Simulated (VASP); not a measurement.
These are MS2 meta-GGA, VASP's PBE PAW potentials (set 64) (plane waves; VASP) values and carry that method's errors.

VASP ran on this input.

### INCAR
```
SYSTEM = Na2S
PREC = Accurate
ENCUT = 520
EDIFF = 1E-7
NELM = 100
ALGO = Normal
LREAL = .FALSE.
LASPH = .TRUE.
ISMEAR = -5
METAGGA = MS2
LMIXTAU = .TRUE.
LWAVE = .FALSE.
LCHARG = .FALSE.
LORBIT = 11
NEDOS = 601
ISIF = 2
LEFG = .TRUE.
```

**POSCAR**
```
Na2S
1
    0.0000000000     3.2376597283     3.2376597283
    3.2376597283     0.0000000000     3.2376597283
    3.2376597283     3.2376597283     0.0000000000
Na S
2 1
Direct
  0.2500000000   0.2500000000   0.2500000000
  0.7500000000   0.7500000000   0.7500000000
  0.0000000000   0.0000000000   0.0000000000
```

File KPOINTS_OPT:
```
k-points along high-symmetry lines
10
Line-mode
Reciprocal
  0.000000   0.000000   0.000000 ! GAMMA
  0.500000   0.000000   0.500000 ! X

  0.500000   0.000000   0.500000 ! X
  0.625000   0.250000   0.625000 ! U

  0.375000   0.375000   0.750000 ! K
  0.000000   0.000000   0.000000 ! GAMMA

  0.000000   0.000000   0.000000 ! GAMMA
  0.500000   0.500000   0.500000 ! L

  0.500000   0.500000   0.500000 ! L
  0.500000   0.250000   0.750000 ! W

  0.500000   0.250000   0.750000 ! W
  0.500000   0.000000   0.500000 ! X
```

**KPOINTS**
```
Automatic mesh
0
gamma
7 7 7
0 0 0
```

POTCAR, in this order: Na_pv S (PBE.64 set). Program: vasp_std.

The run wrote:

File OSZICAR:
```
       N       E                     dE             d eps       ncg     rms          rms(c)
DAV:   1     0.125213580408E+03    0.12521E+03   -0.10240E+04   566   0.142E+03
DAV:   2    -0.153097153070E+02   -0.14052E+03   -0.13827E+03   608   0.362E+02
DAV:   3    -0.263626449449E+02   -0.11053E+02   -0.11010E+02   728   0.966E+01
DAV:   4    -0.265545200102E+02   -0.19188E+00   -0.19178E+00   638   0.141E+01
DAV:   5    -0.265588304549E+02   -0.43104E-02   -0.43102E-02   764   0.212E+00    0.527E+00
DAV:   6    -0.217636359419E+02    0.47952E+01   -0.47775E+00   560   0.186E+01    0.232E+00
DAV:   7    -0.213640307125E+02    0.39961E+00   -0.14458E+00   560   0.125E+01    0.334E+00
DAV:   8    -0.212416784251E+02    0.12235E+00   -0.27936E-01   560   0.483E+00    0.207E+00
DAV:   9    -0.213021763982E+02   -0.60498E-01   -0.28196E-01   560   0.419E+00    0.152E+00
DAV:  10    -0.211784791607E+02    0.12370E+00   -0.27239E-01   560   0.601E+00    0.536E-01
DAV:  11    -0.211791043307E+02   -0.62517E-03   -0.55301E-03   734   0.704E-01    0.469E-01
DAV:  12    -0.211861024437E+02   -0.69981E-02   -0.28321E-03   576   0.463E-01    0.292E-01
DAV:  13    -0.212419906352E+02   -0.55888E-01   -0.57210E-02   560   0.290E+00    0.899E-02
DAV:  14    -0.212415004599E+02    0.49018E-03   -0.88219E-04   650   0.338E-01    0.918E-02
DAV:  15    -0.212416090413E+02   -0.10858E-03   -0.15313E-04   590   0.150E-01    0.495E-02
DAV:  16    -0.212416145163E+02   -0.54750E-05   -0.33950E-04   686   0.170E-01    0.602E-02
DAV:  17    -0.212420103352E+02   -0.39582E-03   -0.82924E-04   560   0.363E-01    0.956E-02
DAV:  18    -0.212420831140E+02   -0.72779E-04   -0.89738E-05   572   0.101E-01    0.779E-02
DAV:  19    -0.212420658176E+02    0.17296E-04   -0.24378E-05   596   0.548E-02    0.284E-02
DAV:  20    -0.212420854730E+02   -0.19655E-04   -0.98005E-06   590   0.351E-02    0.931E-03
DAV:  21    -0.212420842547E+02    0.12184E-05   -0.11265E-06   752   0.147E-02    0.754E-03
DAV:  22    -0.212420861924E+02   -0.19377E-05   -0.72775E-07   584   0.968E-03    0.721E-03
DAV:  23    -0.212420848380E+02    0.13543E-05   -0.23736E-07   566   0.658E-03    0.639E-03
DAV:  24    -0.212420858095E+02   -0.97149E-06   -0.37943E-08   424   0.304E-03    0.613E-03
DAV:  25    -0.212420851007E+02    0.70881E-06   -0.24878E-08   298   0.214E-03    0.525E-03
DAV:  26    -0.212420853560E+02   -0.25524E-06   -0.27393E-08   304   0.121E-03    0.408E-03
DAV:  27    -0.212420849774E+02    0.37852E-06   -0.38336E-08   394   0.172E-03    0.249E-03
DAV:  28    -0.212420851113E+02   -0.13385E-06   -0.26947E-08   298   0.100E-03    0.126E-03
DAV:  29    -0.212420849173E+02    0.19401E-06   -0.20721E-08   298   0.114E-03    0.343E-04
DAV:  30    -0.212420849358E+02   -0.18529E-07   -0.49053E-09   298   0.756E-04
   1 F= -.21242085E+02 E0= -.21242085E+02  d E =0.000000E+00
       N       E                     dE             ncg
       N       E                     dE             ncg
       N       E                     dE             ncg
```

**OUTCAR**
```
------------------------ aborting loop because EDIFF is reached ----------------------------------------
  FORCE on cell =-STRESS in cart. coord.  units (eV):
  Direction    XX          YY          ZZ          XY          YZ          ZX
  --------------------------------------------------------------------------------------
  Total       -0.0090505     -0.0090505     -0.0090505     -0.0000000     -0.0000000      0.0000000
  in kB       -0.2136278     -0.2136278     -0.2136278     -0.0000000     -0.0000000      0.0000000
  external PRESSURE =      -0.2136278 kB  Pullay stress =       0.0000000 kB
  volume of cell :       67.88
      direct lattice vectors                 reciprocal lattice vectors
     0.000000000  3.237659728  3.237659728    -0.154432535  0.154432535  0.154432535
     3.237659728  0.000000000  3.237659728     0.154432535 -0.154432535  0.154432535
     3.237659728  3.237659728  0.000000000     0.154432535  0.154432535 -0.154432535
 POSITION                                       TOTAL-FORCE (eV/Angst)
 -----------------------------------------------------------------------------------
      1.61883      1.61883      1.61883         0.000000      0.000000      0.000000
      4.85649      4.85649      4.85649        -0.000000     -0.000000     -0.000000
      0.00000      0.00000      0.00000         0.000000      0.000000     -0.000000
 -----------------------------------------------------------------------------------
    total drift:                                0.000000      0.000000      0.000000
  FREE ENERGIE OF THE ION-ELECTRON SYSTEM (eV)
  ---------------------------------------------------
  free  energy   TOTEN  =       -21.2420849358 eV

  energy  without entropy=      -21.2420849358  energy(sigma->0) =      -21.24208494

 total charge

# of ion       s       p       d       tot
------------------------------------------
    1        0.074   5.994   0.000   6.069
    2        0.074   5.994   0.000   6.069
    3        1.289   2.469   0.000   3.758
--------------------------------------------------
tot          1.438  14.458   0.000  15.896

 Electric field gradients after diagonalization (V/A^2)
 (convention: |V_zz| > |V_xx| > |V_yy|)
----------------------------------------------------------------------
 ion       V_xx      V_yy      V_zz     asymmetry (V_yy - V_xx)/ V_zz
----------------------------------------------------------------------
   1      -0.003    -0.003     0.007       0.000
   2      -0.003    -0.003     0.007       0.000
   3      -0.000    -0.000     0.000       0.000
```
(Selected blocks of OUTCAR.)

OUTCAR:
```
 val. band max:        0.0082198605   @ k =   0.0000   0.0000   0.0000

 cond. band min:       3.1097889024   @ k =   0.0000   0.0000   0.0000


 Fermi energy:         0.0094286964

 k-point     1 :       0.0000    0.0000    0.0000
  band No.  band energies     occupation
      1     -22.5227      2.00000
      2     -22.5226      2.00000
      3     -22.5226      2.00000
      4     -22.4669      2.00000
      5     -22.4669      2.00000
      6     -22.4669      2.00000
      7     -10.7875      2.00000
      8       0.0082      2.00000
      9       0.0082      2.00000
     10       0.0082      2.00000
     11       3.1098      0.00000
     12       8.4969      0.00000
     13       8.4970      0.00000
     14       8.4970      0.00000

 k-point     2 :       0.1429    0.0000    0.0000
  band No.  band energies     occupation
      1     -22.5210      2.00000
      2     -22.5201      2.00000
      3     -22.5200      2.00000
      4     -22.4714      2.00000
      5     -22.4699      2.00000
      6     -22.4698      2.00000
      7     -10.7409      2.00000
      8      -0.4315      2.00000
      9      -0.0166      2.00000
     10      -0.0166      2.00000
     11       3.6929      0.00000
     12       8.1922      0.00000
     13       8.5816      0.00000
     14       8.5816      0.00000

 k-point     3 :       0.2857    0.0000    0.0000
  band No.  band energies     occupation
      1     -22.5162      2.00000
      2     -22.5128      2.00000
      3     -22.5128      2.00000
      4     -22.4826      2.00000
      5     -22.4780      2.00000
      6     -22.4780      2.00000
      7     -10.6335      2.00000
      8      -1.1389      2.00000
      9      -0.0705      2.00000
     10      -0.0705      2.00000
     11       4.7181      0.00000
     12       7.5559      0.00000
     13       8.1694      0.00000
     14       8.1694      0.00000

 k-point     4 :       0.4286    0.0000    0.0000
  band No.  band energies     occupation
...
```

The compound is Na2S in the antifluorite structure. It was relaxed first.
